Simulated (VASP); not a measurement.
All values below come from LDA (Ceperley-Alder, Perdew-Zunger), VASP's LDA PAW potentials (set 64) (plane waves; VASP).

A VASP calculation is set up with these files.

### KPOINTS
```
kpoints
0
gamma
  16 16 9
```

### POSCAR
```
Ti
1.0
  1.3421934521  -2.3247473978   0.0000000000
  1.3421934521   2.3247473978   0.0000000000
  0.0000000000   0.0000000000   4.3147922459
Ti
2
Direct
  0.3333330000   0.6666670000   0.2500000000
  0.6666670000   0.3333330000   0.7500000000
```

INCAR:
```
ALGO = Normal
EDIFF = 1E-6
EDIFFG = -0.02
ENCUT = 500
IBRION = 2
ISIF = 3
ISMEAR = 1
LASPH = .TRUE.
LCHARG = .FALSE.
LMAXMIX = 4
LREAL = .FALSE.
LWAVE = .FALSE.
NELM = 100
NSW = 40
PREC = Accurate
PSTRESS = 450
SIGMA = 0.1
SYSTEM = Ti
```

POTCAR, in this order: Ti_sv (LDA.64 set). Program: vasp_std.

The run wrote:

**OUTCAR**
```
 ion  position               nearest neighbor table
   1  0.333  0.667  0.250-   2 2.66   2 2.66   2 2.66   2 2.66   2 2.66   2 2.66
   2  0.667  0.333  0.750-   1 2.66   1 2.66   1 2.66   1 2.66   1 2.66   1 2.66
  LATTYP: Found a hexagonal cell.
 ALAT       =     2.6843870299
 C/A-ratio  =     1.6073659267
 Subroutine PRICEL returns:
 Original cell was already a primitive cell.
 Subroutine GETGRP returns: Found 24 space group operations
The static configuration has the point symmetry D_3d.
 The point group associated with its full space group is D_6h.
The dynamic configuration has the point symmetry D_3d.
 Subroutine INISYM returns: Found 24 space group operations
 Subroutine IBZKPT returns following result:
 Found    150 irreducible k-points:

 Following reciprocal coordinates:
            Coordinates               Weight
  0.000000  0.000000  0.000000      1.000000
  0.062500  0.000000  0.000000      6.000000
  0.125000  0.000000  0.000000      6.000000
  0.187500  0.000000  0.000000      6.000000
  0.250000  0.000000  0.000000      6.000000
  0.312500  0.000000  0.000000      6.000000
  0.375000  0.000000  0.000000      6.000000
  0.437500  0.000000  0.000000      6.000000
  0.500000  0.000000  0.000000      3.000000
  0.062500  0.062500  0.000000      6.000000
  0.125000  0.062500  0.000000     12.000000
  0.187500  0.062500  0.000000     12.000000
  0.250000  0.062500  0.000000     12.000000
  0.312500  0.062500  0.000000     12.000000
  0.375000  0.062500  0.000000     12.000000
  0.437500  0.062500  0.000000     12.000000
  0.125000  0.125000  0.000000      6.000000
  0.187500  0.125000  0.000000     12.000000
  0.250000  0.125000  0.000000     12.000000
  0.312500  0.125000  0.000000     12.000000
  0.375000  0.125000  0.000000     12.000000
  0.437500  0.125000  0.000000      6.000000
...
```

### OSZICAR
```
       N       E                     dE             d eps       ncg     rms          rms(c)
DAV:   1     0.240777286766E+03    0.24078E+03   -0.13321E+04  4808   0.191E+03
DAV:   2     0.965323393494E+01   -0.23112E+03   -0.22958E+03  4952   0.494E+02
DAV:   3    -0.170664008985E+02   -0.26720E+02   -0.26421E+02  9424   0.135E+02
DAV:   4    -0.178910468757E+02   -0.82465E+00   -0.82462E+00  4888   0.261E+01
DAV:   5    -0.179282404708E+02   -0.37194E-01   -0.37193E-01  7592   0.392E+00    0.155E+01
DAV:   6    -0.166165586396E+02    0.13117E+01   -0.44321E+00  6184   0.265E+01    0.514E+00
DAV:   7    -0.166249460212E+02   -0.83874E-02   -0.77434E-01  7232   0.799E+00    0.226E+00
DAV:   8    -0.166733164316E+02   -0.48370E-01   -0.29953E-01  5424   0.715E+00    0.739E-01
DAV:   9    -0.166652985158E+02    0.80179E-02   -0.46904E-02  5680   0.296E+00    0.147E-01
DAV:  10    -0.166657786472E+02   -0.48013E-03   -0.30429E-03  6120   0.454E-01    0.878E-02
DAV:  11    -0.166657186442E+02    0.60003E-04   -0.32089E-04  7072   0.167E-01    0.704E-03
DAV:  12    -0.166657186169E+02    0.27343E-07   -0.59556E-06  4792   0.263E-02
   1 F= -.91029171E+01 E0= -.91032707E+01  d E =-.910292E+01
       N       E                     dE             d eps       ncg     rms          rms(c)
DAV:   1    -0.250534282627E+02   -0.83877E+01   -0.27264E+02  6352   0.221E+02    0.321E+01
DAV:   2    -0.155621237280E+02    0.94913E+01   -0.30732E+01  5552   0.785E+01    0.995E+00
DAV:   3    -0.145936691145E+02    0.96845E+00   -0.10585E+01  6944   0.285E+01    0.463E+00
DAV:   4    -0.148648877878E+02   -0.27122E+00   -0.16505E+00  6056   0.124E+01    0.831E-01
DAV:   5    -0.149784815800E+02   -0.11359E+00   -0.20222E-01  6984   0.327E+00    0.119E+00
DAV:   6    -0.151174437635E+02   -0.13896E+00   -0.26348E-01  5776   0.374E+00    0.456E-01
DAV:   7    -0.151209424413E+02   -0.34987E-02   -0.35268E-02  6064   0.140E+00    0.425E-01
DAV:   8    -0.151332468047E+02   -0.12304E-01   -0.31447E-02  5104   0.150E+00    0.390E-01
DAV:   9    -0.151329989829E+02    0.24782E-03   -0.85093E-03  6192   0.619E-01    0.643E-02
DAV:  10    -0.151331290646E+02   -0.13008E-03   -0.67137E-04  5656   0.200E-01    0.102E-01
DAV:  11    -0.151331128735E+02    0.16191E-04   -0.16882E-04  7272   0.655E-02    0.831E-02
DAV:  12    -0.151330787942E+02    0.34079E-04   -0.30393E-05  6120   0.548E-02    0.428E-02
DAV:  13    -0.151330688051E+02    0.99891E-05   -0.14069E-05  5160   0.350E-02    0.153E-02
DAV:  14    -0.151330672923E+02    0.15128E-05   -0.20844E-06  3928   0.122E-02    0.541E-03
DAV:  15    -0.151330668646E+02    0.42772E-06   -0.50508E-07  2512   0.746E-03
   2 F= -.88652230E+01 E0= -.88650640E+01  d E =0.237694E+00
       N       E                     dE             d eps       ncg     rms          rms(c)
DAV:   1    -0.206178507845E+02   -0.54848E+01   -0.12662E+02  6264   0.176E+02    0.198E+01
DAV:   2    -0.164589382847E+02    0.41589E+01   -0.21989E+01  7112   0.587E+01    0.698E+00
DAV:   3    -0.160028160123E+02    0.45612E+00   -0.54234E+00  6312   0.188E+01    0.258E+00
DAV:   4    -0.161193462125E+02   -0.11653E+00   -0.46370E-01  6400   0.758E+00    0.107E+00
DAV:   5    -0.162535818229E+02   -0.13424E+00   -0.27027E-01  6176   0.253E+00    0.101E+00
DAV:   6    -0.162884594443E+02   -0.34878E-01   -0.38722E-02  6840   0.152E+00    0.403E-01
DAV:   7    -0.162990579237E+02   -0.10598E-01   -0.25349E-02  6080   0.114E+00    0.763E-02
DAV:   8    -0.162994170234E+02   -0.35910E-03   -0.33994E-03  7496   0.413E-01    0.313E-02
DAV:   9    -0.162994135837E+02    0.34396E-05   -0.91219E-05  6128   0.886E-02    0.171E-02
DAV:  10    -0.162994224453E+02   -0.88616E-05   -0.30775E-05  5856   0.456E-02    0.723E-03
DAV:  11    -0.162994220138E+02    0.43149E-06   -0.39437E-06  5080   0.168E-02
   3 F= -.91828657E+01 E0= -.91830527E+01  d E =-.799486E-01
       N       E                     dE             d eps       ncg     rms          rms(c)
DAV:   1    -0.162846667599E+02    0.14756E-01   -0.41667E-02  6248   0.298E+00    0.371E-01
DAV:   2    -0.162832242584E+02    0.14425E-02   -0.65051E-03  7032   0.104E+00    0.118E-01
DAV:   3    -0.162830767724E+02    0.14749E-03   -0.13858E-03  6728   0.307E-01    0.417E-02
DAV:   4    -0.162831152379E+02   -0.38466E-04   -0.23152E-04  6352   0.134E-01    0.135E-02
DAV:   5    -0.162831460027E+02   -0.30765E-04   -0.58186E-05  6536   0.499E-02    0.188E-02
DAV:   6    -0.162831593528E+02   -0.13350E-04   -0.20312E-05  6520   0.364E-02    0.424E-03
DAV:   7    -0.162831608329E+02   -0.14801E-05   -0.38556E-06  4552   0.112E-02    0.397E-03
DAV:   8    -0.162831616776E+02   -0.84469E-06   -0.24453E-06  4576   0.113E-02
   4 F= -.91830024E+01 E0= -.91831832E+01  d E =-.800853E-01
       N       E                     dE             d eps       ncg     rms          rms(c)
DAV:   1    -0.162745446906E+02    0.86161E-02   -0.12703E-02  6240   0.165E+00    0.204E-01
DAV:   2    -0.162741090370E+02    0.43565E-03   -0.19763E-03  7008   0.573E-01    0.642E-02
DAV:   3    -0.162740652408E+02    0.43796E-04   -0.42215E-04  6752   0.170E-01    0.231E-02
DAV:   4    -0.162740771272E+02   -0.11886E-04   -0.69730E-05  6336   0.736E-02    0.764E-03
DAV:   5    -0.162740869610E+02   -0.98338E-05   -0.18246E-05  6520   0.278E-02    0.105E-02
DAV:   6    -0.162740911534E+02   -0.41924E-05   -0.63235E-06  5520   0.204E-02    0.235E-03
DAV:   7    -0.162740916729E+02   -0.51955E-06   -0.10609E-06  3056   0.662E-03
   5 F= -.91829874E+01 E0= -.91831656E+01  d E =-.800703E-01
       N       E                     dE             d eps       ncg     rms          rms(c)
DAV:   1    -0.162752703927E+02   -0.11792E-02   -0.22423E-01  5032   0.687E+00    0.442E-01
DAV:   2    -0.162727024672E+02    0.25679E-02   -0.11962E-02  4896   0.143E+00    0.227E-01
DAV:   3    -0.162716143134E+02    0.10882E-02   -0.36925E-03  6936   0.683E-01    0.297E-02
DAV:   4    -0.162716158983E+02   -0.15849E-05   -0.28455E-04  5536   0.255E-01    0.167E-02
DAV:   5    -0.162716141410E+02    0.17573E-05   -0.15361E-05  6960   0.449E-02    0.473E-03
DAV:   6    -0.162716138446E+02    0.29640E-06   -0.82445E-07  2864   0.121E-02
   6 F= -.91838777E+01 E0= -.91840316E+01  d E =-.890313E-03
       N       E                     dE             d eps       ncg     rms          rms(c)
DAV:   1    -0.162763117397E+02   -0.46976E-02   -0.59217E-01  5016   0.112E+01    0.720E-01
DAV:   2    -0.162694369143E+02    0.68748E-02   -0.31801E-02  4880   0.231E+00    0.369E-01
DAV:   3    -0.162665634906E+02    0.28734E-02   -0.99289E-03  6960   0.111E+00    0.491E-02
DAV:   4    -0.162665665014E+02   -0.30108E-05   -0.74116E-04  5544   0.410E-01    0.275E-02
DAV:   5    -0.162665615231E+02    0.49783E-05   -0.42663E-05  6952   0.753E-02    0.821E-03
DAV:   6    -0.162665605986E+02    0.92445E-06   -0.26090E-06  3800   0.203E-02
   7 F= -.91846288E+01 E0= -.91848438E+01  d E =-.164142E-02
```

### OUTCAR
```
------------------------ aborting loop because EDIFF is reached ----------------------------------------
  FORCE on cell =-STRESS in cart. coord.  units (eV):
  Direction    XX          YY          ZZ          XY          YZ          ZX
  --------------------------------------------------------------------------------------
  Total        7.0800157      7.0800175      7.1203548      0.0000000      0.0000000      0.0000000
  in kB      449.8782519    449.8783609    452.4414752      0.0000000      0.0000000      0.0000000
  external PRESSURE =       0.7326960 kB  Pullay stress =     450.0000000 kB
  volume of cell :       25.21
      direct lattice vectors                 reciprocal lattice vectors
     1.306554826 -2.263019616  0.000000000     0.382685816 -0.220943732 -0.000000000
     1.306554826  2.263019616  0.000000000     0.382685816  0.220943732 -0.000000000
     0.000000000 -0.000000000  4.263869006    -0.000000000 -0.000000000  0.234528781
 POSITION                                       TOTAL-FORCE (eV/Angst)
 -----------------------------------------------------------------------------------
      1.30655      0.75434      1.06597         0.000000     -0.000000      0.000000
      1.30655     -0.75434      3.19790        -0.000000      0.000000      0.000000
 -----------------------------------------------------------------------------------
    total drift:                               -0.000109      0.001001     -0.000016
  FREE ENERGIE OF THE ION-ELECTRON SYSTEM (eV)
  ---------------------------------------------------
  free  energy   TOTEN  =       -16.2665605986 eV

  energy  without entropy=      -16.2672055244  energy(sigma->0) =      -16.26677557
  enthalpy is  TOTEN    =        -9.1846288320 eV   P V=        7.0819317666

 reached required accuracy - stopping structural energy minimisation
```
(Selected blocks of OUTCAR.)

### CONTCAR
```
Ti
   1.00000000000000
     1.3065548264245859   -2.2630196163892631    0.0000000000000000
     1.3065548264245859    2.2630196163892631    0.0000000000000000
     0.0000000000000000   -0.0000000000000000    4.2638690064288332
  Ti
     2
Direct
     0.3333330000000032    0.6666669999999968    0.2500000000000000
     0.6666669999999968    0.3333330000000032    0.7500000000000000
```

File OUTCAR:
```
 val. band max:       11.9483725168   @ k =   0.2500   0.1875   0.4444

 cond. band min:      11.9772677785   @ k =   0.3750   0.2500   0.2222


 Fermi energy:        11.9654371557

 k-point     1 :       0.0000    0.0000    0.0000
  band No.  band energies     occupation
      1     -43.8824      2.00000
      2     -43.4377      2.00000
      3     -21.3161      2.00000
      4     -19.6353      2.00000
      5     -19.6353      2.00000
      6     -19.4771      2.00000
      7     -19.4151      2.00000
      8     -19.4151      2.00000
      9       5.3228      2.00000
     10       8.4032      2.00000
     11      12.7221     -0.00000
     12      12.8288     -0.00000
     13      12.8288     -0.00000
     14      13.5389     -0.00000
     15      13.5389     -0.00000
     16      13.8644     -0.00000

 k-point     2 :       0.0625    0.0000    0.0000
  band No.  band energies     occupation
      1     -43.8680      2.00000
      2     -43.4306      2.00000
      3     -21.2926      2.00000
      4     -19.6912      2.00000
      5     -19.6526      2.00000
      6     -19.4848      2.00000
      7     -19.4722      2.00000
      8     -19.4221      2.00000
      9       5.4794      2.00000
     10       8.5345      2.00000
     11      12.4244     -0.00000
     12      12.9507     -0.00000
     13      13.0591     -0.00000
     14      13.4074     -0.00000
     15      13.4469     -0.00000
     16      13.6500     -0.00000

 k-point     3 :       0.1250    0.0000    0.0000
  band No.  band energies     occupation
      1     -43.8265      2.00000
      2     -43.4106      2.00000
      3     -21.2238      2.00000
      4     -19.8502      2.00000
      5     -19.7004      2.00000
      6     -19.6314      2.00000
      7     -19.5084      2.00000
      8     -19.4429      2.00000
      9       5.9290      2.00000
     10       8.8897      2.00000
     11      11.9788      0.77630
     12      12.4966     -0.00000
     13      13.1338     -0.00000
...
```

Energy and stress use the plane-wave basis of the starting cell.

The crystal is elemental Ti in the hcp structure. This run relaxes it under an external pressure of 45 GPa, where hcp is no longer the stable phase: titanium turns into the omega phase under pressure. Symmetry was kept, so distortions that lower it aren't found.
